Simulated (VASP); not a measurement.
```
MnSb
1.0
    3.88596     0.00000     0.00000
   -1.94298     3.36534     0.00000
    0.00000     0.00000    13.10977
Mn Sb
4 4
Direct
  0.33333   0.66667   0.12500
  0.66667   0.33333   0.62500
  0.66667   0.33333   0.87500
  0.33333   0.66667   0.37500
  0.00000   0.00000   0.00000
  0.00000   0.00000   0.50000
  0.33333   0.66667   0.75000
  0.66667   0.33333   0.25000
```
Starting moments (μB, in the order of the record's atoms Mn Mn Mn Mn Sb Sb Sb Sb): 4.0 4.0 4.0 4.0 0.0 0.0 0.0 0.0.

Computed with PBE GGA, VASP's PBE PAW potentials (set 64) (plane waves; VASP). Run with 300 eV cut-off, 4×4×1 Γ-centred mesh shifted by (0.5, 0.5, 0.5), first-order Methfessel-Paxton smearing of 0.14 eV, potentials Mn_pv Sb.

The moments were started parallel, and other spin orders were not tried in this run. Unless said otherwise, spin-orbit coupling is left out, though it shifts the bands of the heavy elements here.

Predict the cell moment, energy per atom (σ→0), largest force, band gap (on the k-mesh) with the smallest direct gap where there is one.

The band gap (on the k-mesh) is none (metal, semimetal or under 0.01 eV) and the cell moment is 14.81 μB. The energy per atom (σ→0) comes out as -6.466 eV/atom and the largest force is 0.201 eV/Å.

Give the moment on each site (PAW-sphere projection).

| site | moment (μB) |
|---|---|
| Mn1 | 3.64 |
| Mn2 | 3.64 |
| Mn3 | 3.64 |
| Mn4 | 3.64 |
| Sb5 | -0.10 |
| Sb6 | -0.10 |
| Sb7 | -0.10 |
| Sb8 | -0.10 |

The structure was generated: MnSb was put into an ordered model structure, which need not be its known phase. The cell was not relaxed at this level. The k-mesh is coarse (spacing up to 0.48 per Å, 2π included), so the numbers may not be converged in it.
